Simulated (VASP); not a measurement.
# ZrNiF6 (R-3) in VASP: single point with r2SCAN+U

Aim: the single point of ZrNiF6 with r2SCAN+U.

Everything below comes from runs of VASP 6.6.1. Logs are shortened: lines on timing, memory, paths and dates and some standing lists are left out, and cuts for length are marked.

## 1. The crystal as given

Symmetry: R-3, No. 148, trigonal system. The conventional cell has a = 5.437 Å, b = 5.437 Å, c = 13.908 Å, α = 90.00°, β = 90.00°, γ = 120.00°. Ni (site symmetry -3) is surrounded by 6 F at 2.01 Å. Zr (site symmetry -3) is surrounded by 6 F at 2.00 Å. Around F (site symmetry 1) lie 1 Zr at 2.00 Å and 1 Ni at 2.01 Å.

The cell was built by a generator and needn't be a form met in nature.

## 2. Single point, r2SCAN+U, collinear spin, twin_end start

Input file POSCAR:

```
ZrNiF6
1.0
    5.4371434300      0.0000000000      0.0000000000
   -2.7185717100      4.7087089800      0.0000000000
   -2.7185717100      1.5695696600      4.6360653100
Ni Zr F
1 1 6
Direct
    0.0000000000      0.0000000000      0.0000000000
    0.5000000000      0.5000000000      0.5000000000
    0.1680000000      0.2490000000      0.2520000000
    0.7510000000      0.6670000000      0.2520000000
    0.3330000000      0.8320000000      0.2520000000
    0.8320000000      0.7510000000      0.7480000000
    0.2490000000      0.3330000000      0.7480000000
    0.6670000000      0.1680000000      0.7480000000
```

Input file INCAR.step1:

```
  PREC = Accurate
  ENCUT = 520
  ISMEAR = -1
  SIGMA = 0.1
  LREAL = F
  LASPH = T
  NELM = 150
  ISPIN = 2
  MAGMOM = 1.96 0.01 0.02 0.02 0.02 0.02 0.02 0.02
  LMAXMIX = 4
  LDAU = T
  LDAUTYPE = 2
  LDAUL = 2 -1 -1
  LDAUU = 3.6 0 0
  LDAUJ = 0 0 0
  NBANDS = 46
  GGA = PE
  ALGO = Normal
  EDIFF = 1E-4
  LWAVE = T
  LCHARG = F
```

Input file INCAR.step2:

```
  PREC = Accurate
  ENCUT = 520
  EDIFF = 1E-6
  ISMEAR = -1
  SIGMA = 0.1
  LREAL = F
  LASPH = T
  NELM = 150
  ALGO = Normal
  ISIF = 2
  LWAVE = F
  LCHARG = F
  ISPIN = 2
  MAGMOM = 1.96 0.01 0.02 0.02 0.02 0.02 0.02 0.02
  LORBIT = 11
  LMAXMIX = 4
  LDAU = T
  LDAUTYPE = 2
  LDAUL = 2 -1 -1
  LDAUU = 3.6 0 0
  LDAUJ = 0 0 0
  LDAUPRINT = 1
  METAGGA = R2SCAN
  LMIXTAU = T
  NBANDS = 46
  ISTART = 1
```

Input file KPOINTS:

```
regular mesh
0
Gamma
  4 4 4
```

Potentials or basis: VASP PAW PBE potentials, release 64 (Ni, Zr_sv, F).

Command:

```
cat potpaw_PBE.64/Ni/POTCAR potpaw_PBE.64/Zr_sv/POTCAR potpaw_PBE.64/F/POTCAR > POTCAR
cp INCAR.step1 INCAR
mpirun -np 1 vasp_std > vasp.out
cp INCAR.step2 INCAR
mpirun -np 1 vasp_std > vasp.out
```

OUTCAR:

```text
PREC = Accurate
   ENCUT = 520
   EDIFF = 1E-6
   ISMEAR = -1
   LREAL = F
   LASPH = T
   NELM = 150
   ISIF = 2
   ISPIN = 2
   LORBIT = 11
   METAGGA = R2SCAN
   ISTART = 1

 ion  position               nearest neighbor table
   1  0.000  0.000  0.000-   5 2.01   8 2.01   7 2.01   4 2.01   3 2.01   6 2.01
   2  0.500  0.500  0.500-   4 2.00   7 2.00   5 2.00   8 2.00   3 2.00   6 2.00
   3  0.168  0.249  0.252-   2 2.00   1 2.01
   4  0.751  0.667  0.252-   2 2.00   1 2.01
   5  0.333  0.832  0.252-   2 2.00   1 2.01
   6  0.832  0.751  0.748-   2 2.00   1 2.01
   7  0.249  0.333  0.748-   2 2.00   1 2.01
   8  0.667  0.168  0.748-   2 2.00   1 2.01

  LATTYP: Found a trigonal (rhomboedric) cell.
 ALAT       =     5.5988657091
 COS(alpha) =     0.5284668547

  Lattice vectors:

 A1 = (   0.0000000000,  -3.1391393200,   4.6360653100)
 A2 = (   2.7185717200,   1.5695696600,   4.6360653100)
 A3 = (  -2.7185717100,   1.5695696600,   4.6360653100)

Analysis of symmetry for initial positions (statically):
=====================================================================
 Subroutine PRICEL returns:
 Original cell was already a primitive cell.

 Routine SETGRP: Setting up the symmetry group for a
 trigonal (rhombohedral) supercell.

 Subroutine GETGRP returns: Found  6 space group operations
 (whereof  6 operations were pure point group operations)
 out of a pool of 12 trial point group operations.

The static configuration has the point symmetry S_6 .

Analysis of symmetry for dynamics (positions and initial velocities):
=====================================================================
 Subroutine PRICEL returns:
 Original cell was already a primitive cell.

 Routine SETGRP: Setting up the symmetry group for a
 trigonal (rhombohedral) supercell.

 Subroutine GETGRP returns: Found  6 space group operations
 (whereof  6 operations were pure point group operations)
 out of a pool of 12 trial point group operations.

The dynamic configuration has the point symmetry S_6 .
[... 186 lines left out ...]
  o =  1.0267  v = -0.4202  0.8209 -0.0000  0.0002 -0.3868  0.0000  0.0000  0.0000  0.0000  0.0000      0.0000  0.0000  0.0000  0.0000  0.0000  0.0000  0.0000  0.0000  0.0000  0.0000

 number of electron      63.9999992 magnetization       2.0000000

 Free energy of the ion-electron system (eV)
  ---------------------------------------------------
  ext. energy  EPLUGINS =         0.00000000
  ---------------------------------------------------
  free energy    TOTEN  =       -79.48705503 eV

  energy without entropy =      -79.48705503  energy(sigma->0) =      -79.48705503

 E-fermi :   0.7671     XC(G=0):  -9.3009

 val. band max:       -1.7359249470   @ k =   0.5000   0.5000  -0.0000
 cond. band min:       4.2339099645   @ k =   0.0000   0.0000   0.0000
 fundamental gap:      5.9698349115
 Fermi energy:         0.7671062867

 spin component 1

 k-point     1 :       0.0000    0.0000    0.0000
  band No.  band energies     occupation
      1     -50.0033      1.00000
      2     -28.0562      1.00000
      3     -28.0562      1.00000
      4     -28.0480      1.00000
      5     -24.0452      1.00000
      6     -23.8026      1.00000
[... 647 lines left out ...]
     43      13.1730      0.00000
     44      13.2750      0.00000
 Fermi energy:         0.7671062867

 spin component 2

 k-point     1 :       0.0000    0.0000    0.0000
  band No.  band energies     occupation
      1     -49.9910      1.00000
      2     -28.0359      1.00000
      3     -28.0359      1.00000
      4     -28.0300      1.00000
      5     -23.9966      1.00000
      6     -23.7179      1.00000
[... 647 lines left out ...]
     43      13.2146      0.00000
     44      13.2871      0.00000
 [bands above 44 left out]

------------------------ aborting loop because EDIFF is reached ----------------------------------------

  FORCE on cell =-STRESS in cart. coord.  units (eV):
  Direction    XX          YY          ZZ          XY          YZ          ZX
  --------------------------------------------------------------------------------------
  -------------------------------------------------------------------------------------
  Total        0.7429250      0.7429264      0.7298640     -0.0005073      0.0000000      0.0000000
  in kB       10.0284394     10.0284592      9.8521344     -0.0068485      0.0000000      0.0000000
  external PRESSURE =       9.9696777 kB  Pullay stress =       0.0000000 kB

 VOLUME and BASIS-vectors are now :
 -----------------------------------------------------------------------------
  energy-cutoff  :      520.00
  volume of cell :      118.69
      direct lattice vectors                 reciprocal lattice vectors
     5.437143430  0.000000000  0.000000000     0.183920107  0.106186218  0.071900051
    -2.718571710  4.708708980  0.000000000     0.000000000  0.212372437 -0.071900051
    -2.718571710  1.569569660  4.636065310     0.000000000  0.000000000  0.215700154

 POSITION                                       TOTAL-FORCE (eV/Angst)
 -----------------------------------------------------------------------------------
      0.00000      0.00000      0.00000         0.000000      0.000000      0.000000
      0.00000      3.13914      2.31803        -0.000000     -0.000000      0.000000
     -0.44856      1.56800      1.16829        -0.057020     -0.465131     -0.371799
      1.58493      3.53624      1.16829         0.431325      0.183185     -0.371799
     -1.13636      4.31318      1.16829        -0.374305      0.281946     -0.371799
      0.44856      4.71028      3.46778         0.057020      0.465131      0.371799
     -1.58493      2.74204      3.46778        -0.431325     -0.183185      0.371799
      1.13636      1.96510      3.46778         0.374305     -0.281946      0.371799
 -----------------------------------------------------------------------------------
    total drift:                                0.000000     -0.000000     -0.000000

  FREE ENERGIE OF THE ION-ELECTRON SYSTEM (eV)
  ---------------------------------------------------
  free  energy   TOTEN  =       -79.4870550345 eV

  energy  without entropy=      -79.4870550344  energy(sigma->0) =      -79.48705503

 total charge

# of ion       s       p       d       tot
------------------------------------------
    1        0.266   0.357   8.105   8.728
    2        2.175   6.086   1.257   9.519
    3        1.741   4.412   0.000   6.153
    4        1.741   4.412   0.000   6.153
    5        1.741   4.412   0.000   6.153
    6        1.741   4.412   0.000   6.153
    7        1.741   4.412   0.000   6.153
    8        1.741   4.412   0.000   6.153
--------------------------------------------------
tot         12.889  32.915   9.362  55.167

 magnetization (x)

# of ion       s       p       d       tot
------------------------------------------
    1        0.007   0.006   1.860   1.873
    2        0.002   0.002   0.012   0.016
    3        0.002   0.017   0.000   0.019
    4        0.002   0.017   0.000   0.019
    5        0.002   0.017   0.000   0.019
    6        0.002   0.017   0.000   0.019
    7        0.002   0.017   0.000   0.019
    8        0.002   0.017   0.000   0.019
--------------------------------------------------
tot          0.021   0.110   1.872   2.003
```

OSZICAR.step1:

```text
N       E                     dE             d eps       ncg     rms          rms(c)
DAV:   1     0.718156141937E+03    0.71816E+03   -0.32324E+04  2576   0.142E+03
DAV:   2     0.242447220243E+02   -0.69391E+03   -0.63742E+03  2810   0.409E+02
DAV:   3    -0.496002190231E+02   -0.73845E+02   -0.72481E+02  3092   0.147E+02
DAV:   4    -0.532242684372E+02   -0.36240E+01   -0.36068E+01  4266   0.250E+01
DAV:   5    -0.532907360654E+02   -0.66468E-01   -0.66426E-01  3312   0.289E+00    0.351E+01
DAV:   6    -0.473266039299E+02    0.59641E+01   -0.25966E+01  3248   0.465E+01    0.200E+01
DAV:   7    -0.477724142182E+02   -0.44581E+00   -0.34014E+00  3266   0.179E+01    0.117E+01
DAV:   8    -0.479486727025E+02   -0.17626E+00   -0.57633E-01  3474   0.969E+00    0.634E+00
DAV:   9    -0.480413616727E+02   -0.92689E-01   -0.10426E-01  3518   0.487E+00    0.787E-01
DAV:  10    -0.480396956504E+02    0.16660E-02   -0.43138E-02  3600   0.244E+00    0.452E-01
DAV:  11    -0.480405897986E+02   -0.89415E-03   -0.90184E-03  3182   0.785E-01    0.201E-01
DAV:  12    -0.480414298768E+02   -0.84008E-03   -0.67389E-04  3190   0.463E-01    0.659E-02
DAV:  13    -0.480415088139E+02   -0.78937E-04   -0.17520E-04  2324   0.123E-01
   1 F= -.48041509E+02 E0= -.48041509E+02  d E =-.126853E-08  mag=     2.0000
```

It took 6.2 min on 1 thread of Intel Xeon 6975P-C (Granite Rapids), shared host; peak memory 0.39 GiB.

What came out:

```yaml
Free_energy: -79.4871 eV
Pressure: 1.0 GPa
Largest_force: 0.598 eV/Å
Band_gap_on_the_k_mesh: 5.97 eV, indirect (least direct gap 5.98 eV)
Net_moment: 2.00 μB per cell
Site_moments: Ni +1.87; Zr +0.02; F +0.02 μB
Valence_electrons_inside_the_program's_atomic_spheres: Ni 8.73; Zr 9.52; F 6.15
```

Forces in eV/Å, atoms in the order of the input:
```
Ni   0.000  0.000  0.000
Zr   0.000  0.000  0.000
F   -0.057 -0.465 -0.372
F    0.431  0.183 -0.372
F   -0.374  0.282 -0.372
F    0.057  0.465  0.372
F   -0.431 -0.183  0.372
F    0.374 -0.282  0.372
```

Levels at points of the mesh, in eV from the valence-band top:
Spin up:
```tsv
k point	band 29	band 30	band 31	band 32	band 33	band 34	band 35	band 36	band 37	band 38
(0.00, 0.00, 0.00)	-1.28	-1.28	-1.06	-0.85	-0.85	6.93	6.93	6.93	7.43	11.06
(0.50, 0.00, 0.00)	-0.96	-0.91	-0.84	-0.29	-0.27	6.85	6.86	6.92	9.76	9.80
(0.50, 0.50, 0.00)	-1.25	-1.24	-0.96	-0.57	-0.47	6.83	6.94	6.97	8.79	10.63
(0.00, 0.00, 0.50)	-0.96	-0.85	-0.85	-0.29	-0.29	6.89	6.94	6.94	9.59	9.96
```
Spin down:
```tsv
k point	band 29	band 30	band 31	band 32	band 33	band 34
(0.00, 0.00, 0.00)	-0.39	-0.39	-0.34	5.97	5.97	6.95
(0.50, 0.00, 0.00)	-0.19	-0.16	-0.12	6.43	6.45	6.87
(0.50, 0.50, 0.00)	-0.40	-0.04	0.00	5.98	6.26	6.88
(0.00, 0.00, 0.50)	-0.18	-0.12	-0.12	6.44	6.44	6.90
```

Eigenvalues of the final occupation matrices:
```csv
site,spin,trace,eigenvalues
site 1 d,1,4.99,0.98 0.98 0.98 1.03 1.03
site 1 d,2,3.13,0.10 0.10 0.98 0.98 0.98
```

Caveat: the PAW data sets were made with another functional, which shifts forces and pressure a little; a cell with one magnetic atom can't hold antiferromagnetic order, which such compounds often take. A k mesh can miss the band edges.
